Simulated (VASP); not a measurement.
# Hf4Mn in VASP: single point with PBE

Aim: the single point of Hf4Mn with PBE.

All numbers are computed with VASP 6.6.1; they aren't measurements. Logs are shortened: lines on timing, memory, paths and dates and some standing lists are left out, and cuts for length are marked.

## Step 1: The cell of the first run

The cell holds a slab with vacuum, 10 atoms: a = 6.400 Å, b = 3.200 Å, c = 26.812 Å, α = 90.00°, β = 90.00°, γ = 60.00°.

## Step 2: Single point, PBE, collinear spin, ferromagnetic start

INCAR

```
ALGO = Normal
DIPOL = 0.5 0.5 0.504
EDIFF = 1E-7
ENCUT = 520
GGA = PE
IDIPOL = 3
ISIF = 2
ISMEAR = -1
ISPIN = 2
KPAR = 4
LASPH = True
LCHARG = True
LDIPOL = True
LMAXMIX = 4
LORBIT = 11
LREAL = False
LVACPOTAV = True
LVHAR = True
LWAVE = False
MAGMOM = 0 0 0 0 0 0 0 0 3 3
NBANDS = 68
NELM = 150
PREC = Accurate
SIGMA = 0.1
```

KPOINTS

```
k-points
0
Gamma
  5 10 1
```

POSCAR

```
Hf4Mn
1.0
    6.4000000000      0.0000000000      0.0000000000
    1.6000000000      2.7712812921      0.0000000000
    0.0000000000      0.0000000000     26.8123776000
Hf Mn
8 2
Direct
    0.0000000000      0.0000000000      0.3170177642
    0.5000000000      0.0000000000      0.3170177642
    0.3333333300      0.6666666700      0.4114219248
    0.8333333300      0.6666666700      0.4114219248
    0.0000000100     -0.0000000100      0.5075973285
    0.5000000100     -0.0000000100      0.5075973285
    0.3333333541      0.6666666459      0.6023330265
    0.8333333541      0.6666666459      0.6023330265
    0.0000000271     -0.0000000271      0.6818261128
    0.5000000271     -0.0000000271      0.6818261128
```

Potentials or basis: VASP PAW PBE potentials, release 64 (Hf_pv, Mn_pv).

On the command line:

```sh
cat potpaw_PBE.64/Hf_pv/POTCAR potpaw_PBE.64/Mn_pv/POTCAR > POTCAR
mpirun -np 4 vasp_std > vasp.out
```

OUTCAR:

```text
EDIFF = 1E-7
   ENCUT = 520
   GGA = PE
   ISIF = 2
   ISMEAR = -1
   ISPIN = 2
   LASPH = True
   LORBIT = 11
   LREAL = False
   NELM = 150
   PREC = Accurate

 ion  position               nearest neighbor table
   1  0.000  0.000  0.317-   3 3.13   4 3.13   4 3.13   2 3.20   2 3.20   2 3.20   2 3.20
   2  0.500  0.000  0.317-   4 3.13   3 3.13   3 3.13   1 3.20   1 3.20   1 3.20   1 3.20
   3  0.333  0.667  0.411-   1 3.13   2 3.13   2 3.13   5 3.17   6 3.17   6 3.17   4 3.20   4 3.20
                             4 3.20   4 3.20
   4  0.833  0.667  0.411-   2 3.13   1 3.13   1 3.13   6 3.17   5 3.17   5 3.17   3 3.20   3 3.20
                             3 3.20   3 3.20
   5  0.000  1.000  0.508-   8 3.14   8 3.14   7 3.14   3 3.17   4 3.17   4 3.17   6 3.20   6 3.20
                             6 3.20   6 3.20
   6  0.500  1.000  0.508-   7 3.14   7 3.14   8 3.14   4 3.17   3 3.17   3 3.17   5 3.20   5 3.20
                             5 3.20   5 3.20
   7  0.333  0.667  0.602-   9 2.82  10 2.82  10 2.82   6 3.14   6 3.14   5 3.14   8 3.20   8 3.20
                             8 3.20   8 3.20
   8  0.833  0.667  0.602-  10 2.82   9 2.82   9 2.82   5 3.14   5 3.14   6 3.14   7 3.20   7 3.20
                             7 3.20   7 3.20
   9  0.000  1.000  0.682-   7 2.82   8 2.82   8 2.82
  10  0.500  1.000  0.682-   8 2.82   7 2.82   7 2.82

  LATTYP: Found a simple orthorhombic cell.
 ALAT       =     3.2000000000
 B/A-ratio  =     1.7320508076
 C/A-ratio  =     8.3788680000

  Lattice vectors:

 A1 = (  -1.6000000000,  -2.7712812921,   0.0000000000)
 A2 = (   4.8000000000,  -2.7712812921,   0.0000000000)
 A3 = (   0.0000000000,   0.0000000000,  26.8123776000)

Analysis of symmetry for initial positions (statically):
=====================================================================
 Subroutine PRICEL returns following result:

  LATTYP: Found a hexagonal cell.
 ALAT       =     3.2000000000
 C/A-ratio  =     8.3788680000
[... 12 lines left out ...]
 Subroutine GETGRP returns: Found  2 space group operations
 (whereof  2 operations were pure point group operations)
 out of a pool of  8 trial point group operations.

The static configuration has the point symmetry C_1h.

Analysis of symmetry for dynamics (positions and initial velocities):
=====================================================================
 Subroutine PRICEL returns following result:

  LATTYP: Found a hexagonal cell.
 ALAT       =     3.2000000000
 C/A-ratio  =     8.3788680000
[... 12 lines left out ...]
 Subroutine GETGRP returns: Found  2 space group operations
 (whereof  2 operations were pure point group operations)
 out of a pool of  8 trial point group operations.

The dynamic configuration has the point symmetry C_1h.

Analysis of structural, dynamic, and magnetic symmetry:
=====================================================================
 Subroutine PRICEL returns following result:

  LATTYP: Found a hexagonal cell.
 ALAT       =     3.2000000000
 C/A-ratio  =     8.3788680000
[... 12 lines left out ...]
 Subroutine GETGRP returns: Found  2 space group operations
 (whereof  2 operations were pure point group operations)
 out of a pool of  8 trial point group operations.

The overall configuration has the point symmetry C_1h.

 Subroutine INISYM returns: Found  2 space group operations
 (whereof  2 operations are pure point group operations),
 and found     2 'primitive' translations

----------------------------------------------------------------------------------------

                                     Primitive cell

  volume of cell :     237.7748

  direct lattice vectors                    reciprocal lattice vectors
    -1.600000000 -2.771281292  0.000000000     0.000000000 -0.360843918  0.000000000
     3.200000000  0.000000000  0.000000000     0.312500000 -0.180421959  0.000000000
     0.000000000  0.000000000 26.812377600     0.000000000  0.000000000  0.037296208

  length of vectors
[... 70 lines left out ...]
   NGXF,Y,Z  is equivalent  to a cutoff of  24.94, 24.94, 24.80 a.u.
 SYSTEM =  unknown system
   PREC   = accura    normal or accurate (medium, high low for compatibility)
   ISTART =      0    job   : 0-new  1-cont  2-samecut
   ICHARG =      2    charge: 1-file 2-atom 10-const
   ISPIN  =      2    spin polarized calculation?
   LNONCOLLINEAR =      F non collinear calculations
   LSORBIT =      F    spin-orbit coupling
   LASPH  =      T    aspherical Exc in radial PAW
   ENCUT  =  520.0 eV  38.22 Ry    6.18 a.u.  11.90  5.95 49.85*2*pi/ulx,y,z
   NELM   =    150;   NELMIN=  2; NELMDL= -5     # of ELM steps
   EDIFF  = 0.1E-06   stopping-criterion for ELM
   LREAL  =      F    real-space projection
   EDIFFG = 0.1E-05   stopping-criterion for IOM
   NSW    =      0    number of steps for IOM
   IBRION =     -1    ionic relax: 0-MD 1-quasi-New 2-CG
   NFREE  =      0    steps in history (QN), initial steepest desc. (CG)
   ISIF   =      2    stress and relaxation
   ISYM   =      2    0-nonsym 1-usesym 2-fastsym
   POTIM  = 0.5000    time-step for ionic-motion
   TEBEG  =    0.0;   TEEND  =   0.0 temperature during run
   PSTRESS=    0.0 pullay stress
   NELECT =     106.0000    total number of electrons
   NUPDOWN=      -1.0000    fix difference up-down
   EMIN   =  10.00;   EMAX   =-10.00  energy-range for DOS
   EFERMI =   0.00;   METHOD = LEGACY
   ISMEAR =    -1;   SIGMA  =   0.10  broadening in eV -4-tet -1-fermi 0-gaus
   EFERMI_NEDOS =   21; number of points for ismear=-14 and -15
   IALGO  =     38    algorithm
   IMIX   =      4    mixing-type and parameters
     AMIX     =   0.40;   BMIX     =  1.00
     AMIX_MAG =   1.60;   BMIX_MAG =  1.00
  volume/ion in A,a.u.               =      47.55       320.92
  Fermi-wavevector in a.u.,A,eV,Ry     =   0.992609  1.875759 13.405444  0.985272
  Thomas-Fermi vector in A             =   2.124433
   LORBIT       =     11    0 simple, 1 ext, 2 COOP (PROOUT), +10 PAW based schemes
   GGA     = PE    functional components
   LHFCALC =     F    Hartree Fock is set to
   AEXX    =    0.0000 exact exchange contribution
   IVDW    =     0    specifies the selected vdW correction
   LEPSILON=     F    determine dielectric tensor
   LRPA    =     F    only Hartree local field effects (RPA)
 spin polarized calculation
  energy-cutoff  :      520.00
  volume of cell :      475.55
 maximum number of plane-waves:     12877
   NGX = 23   NGY = 11   NGZ = 99

 dipolmoment           0.000000      0.000000      0.020339 electrons x Angstroem

 number of electron     105.9999998 magnetization       7.4032403

 dipolmoment           0.000000      0.000000     -0.088643 electrons x Angstroem

 Free energy of the ion-electron system (eV)
  ---------------------------------------------------
  ext. energy  EPLUGINS =         0.00000000
  ---------------------------------------------------
  free energy    TOTEN  =       -92.73870421 eV

  energy without entropy =      -92.34765492  energy(sigma->0) =      -92.54317956

 E-fermi :   0.2394     XC(G=0):  -5.8138

 val. band max:        0.2220026523   @ k =   0.2000   0.3000   0.0000
 cond. band min:       0.2466720153   @ k =   0.2000   0.3000   0.0000
 fundamental gap:      0.0246693631
 Fermi energy:         0.2394164080

 spin component 1

 k-point     1 :       0.0000    0.0000    0.0000
  band No.  band energies     occupation
      1     -49.7445      1.00000
      2     -49.7405      1.00000
      3     -49.6378      1.00000
      4     -49.6122      1.00000
      5     -49.6033      1.00000
      6     -49.6033      1.00000
[... 1213 lines left out ...]
     64       1.0527      0.00029
     65       1.2223      0.00005
 Fermi energy:         0.2394164080

 spin component 2

 k-point     1 :       0.0000    0.0000    0.0000
  band No.  band energies     occupation
      1     -45.8597      1.00000
      2     -45.8546      1.00000
      3     -45.7622      1.00000
      4     -45.7306      1.00000
      5     -45.7198      1.00000
      6     -45.7198      1.00000
[... 1213 lines left out ...]
     64       1.7398      0.00000
     65       2.1603      0.00000
 [bands above 65 left out]

------------------------ aborting loop because EDIFF is reached ----------------------------------------

  FORCE on cell =-STRESS in cart. coord.  units (eV):
  Direction    XX          YY          ZZ          XY          YZ          ZX
  --------------------------------------------------------------------------------------
  -------------------------------------------------------------------------------------
  Total       -5.4890031     -5.4889763     -3.6563368      0.0000233     -0.0000008      0.0000014
  in kB      -18.4930333    -18.4929428    -12.3185861      0.0000783     -0.0000028      0.0000049
  external PRESSURE =     -16.4348540 kB  Pullay stress =       0.0000000 kB

 VOLUME and BASIS-vectors are now :
 -----------------------------------------------------------------------------
  energy-cutoff  :      520.00
  volume of cell :      475.55
      direct lattice vectors                 reciprocal lattice vectors
     6.400000000  0.000000000  0.000000000     0.156250000 -0.090210980  0.000000000
     1.600000000  2.771281292  0.000000000     0.000000000  0.360843918  0.000000000
     0.000000000  0.000000000 26.812377600     0.000000000  0.000000000  0.037296208

 POSITION                                       TOTAL-FORCE (eV/Angst)
 -----------------------------------------------------------------------------------
      0.00000      0.00000      8.50000        -0.000000      0.000000      0.639099
      3.20000      0.00000      8.50000        -0.000000      0.000000      0.639099
      3.20000      1.84752     11.03120        -0.000000      0.000000     -0.607993
      6.40000      1.84752     11.03120        -0.000000      0.000000     -0.607993
      1.60000      2.77128     13.60989        -0.000000      0.000000     -0.012348
      4.80000      2.77128     13.60989        -0.000000      0.000000     -0.012348
      3.20000      1.84752     16.14998        -0.000001      0.000000      0.010221
      6.40000      1.84752     16.14998        -0.000001      0.000000      0.010221
      1.60000      2.77128     18.28138         0.000001     -0.000001     -0.028979
      4.80000      2.77128     18.28138         0.000001     -0.000001     -0.028979
 -----------------------------------------------------------------------------------
    total drift:                                0.000001     -0.000001      0.000617

  FREE ENERGIE OF THE ION-ELECTRON SYSTEM (eV)
  ---------------------------------------------------
  free  energy   TOTEN  =       -92.7387042065 eV

  energy  without entropy=      -92.3476549162  energy(sigma->0) =      -92.54317956

 vacuum level on the upper side and lower side of the slab         3.695         4.599

 total charge

# of ion       s       p       d       tot
------------------------------------------
    1        0.409   6.264   1.484   8.157
    2        0.409   6.264   1.484   8.157
    3        0.389   6.385   1.525   8.299
    4        0.389   6.385   1.525   8.299
    5        0.391   6.384   1.531   8.306
    6        0.391   6.384   1.531   8.306
    7        0.393   6.390   1.557   8.340
    8        0.393   6.390   1.557   8.340
    9        0.336   6.128   4.973  11.437
   10        0.336   6.128   4.973  11.437
--------------------------------------------------
tot          3.834  63.103  22.141  89.077

 magnetization (x)

# of ion       s       p       d       tot
------------------------------------------
    1       -0.000  -0.003  -0.013  -0.016
    2       -0.000  -0.003  -0.013  -0.016
    3        0.000   0.004   0.010   0.015
    4        0.000   0.004   0.010   0.015
    5        0.001   0.010   0.026   0.037
    6        0.001   0.010   0.026   0.037
    7       -0.009  -0.040  -0.167  -0.215
    8       -0.009  -0.040  -0.167  -0.215
    9        0.026   0.014   3.638   3.677
   10        0.026   0.014   3.638   3.677
--------------------------------------------------
tot          0.036  -0.028   6.988   6.996
```

Wall time 63 min (4 MPI ranks of Intel Xeon Platinum 8488C (Sapphire Rapids), shared host); peak memory 1.3 GiB.

Results:

| Property | Result |
| --- | --- |
| Free energy | -92.7387 eV |
| Largest force | 0.639 eV/Å |
| Net moment | 7.40 μB per cell |
| Site moments | Hf -0.02, +0.01, +0.04, -0.21 (each value once); Mn +3.68 μB |
| Valence electrons inside the program's atomic spheres | Hf 8.16, 8.30, 8.31, 8.34 (each value once); Mn 11.44 |

Forces on the atoms (eV/Å):
```
Hf   0.000  0.000  0.639
Hf   0.000  0.000  0.639
Hf   0.000  0.000 -0.608
Hf   0.000  0.000 -0.608
Hf   0.000  0.000 -0.012
Hf   0.000  0.000 -0.012
Hf   0.000  0.000  0.010
Hf   0.000  0.000  0.010
Mn   0.000  0.000 -0.029
Mn   0.000  0.000 -0.029
```

Caveat: spin-orbit coupling is left out, which moves the levels of the heavy elements.
